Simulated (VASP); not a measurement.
Here is the system:

```
NbN
1.0
    3.12436     0.00000     0.00000
    0.00000     4.41852     0.00000
    0.00000     0.00000    24.47054
Nb N
6 6
Cartesian
  0.00000   0.00000   8.32982
  1.56218   2.20926   9.89199
  0.00000   0.00000  11.45417
  1.56218   2.20926  13.01637
  0.00000   0.00000  14.57854
  1.56218   2.20926  16.14072
  1.56218   0.00000   9.89199
  0.00000   2.20926   8.32982
  1.56218   0.00000  13.01637
  0.00000   2.20926  11.45417
  1.56218   0.00000  16.14072
  0.00000   2.20926  14.57854
```

These are PBE GGA, VASP's PBE PAW potentials (set 64) (plane waves; VASP 6.6.1) values and carry that method's errors. Numerical set-up: PREC = Normal, EDIFF = 1E-5, 450 eV cut-off, 9×6×1 Γ-centred mesh, first-order Methfessel-Paxton smearing of 0.10 eV, potentials Nb_sv N.

**Question.** The ions are relaxed. Which structure does the run end with?

**Answer.** 
```
NbN
1.0
    3.12436     0.00000     0.00000
    0.00000     4.41852     0.00000
    0.00000     0.00000    24.47054
Nb N
6 6
Cartesian
  0.00000   0.00000   8.54255
  1.56218   2.20926   9.67218
  0.00000   0.00000  11.56744
  1.56218   2.20926  12.90310
  0.00000   0.00000  14.79836
  1.56218   2.20926  15.92798
  1.56218   0.00000   9.92611
  0.00000   2.20926   8.25248
  1.56218   0.00000  13.10852
  0.00000   2.20926  11.36202
  1.56218   0.00000  16.21806
  0.00000   2.20926  14.54443
```

**Question.** How much energy does the relaxation gain?

**Answer.** The energy (σ→0) changes by -76.9 meV/atom, in 18 ionic steps.

The cell is a thin slab with vacuum, built from NbN (rock salt, the cubic δ form, which competes with hexagonal ones): (110) face.
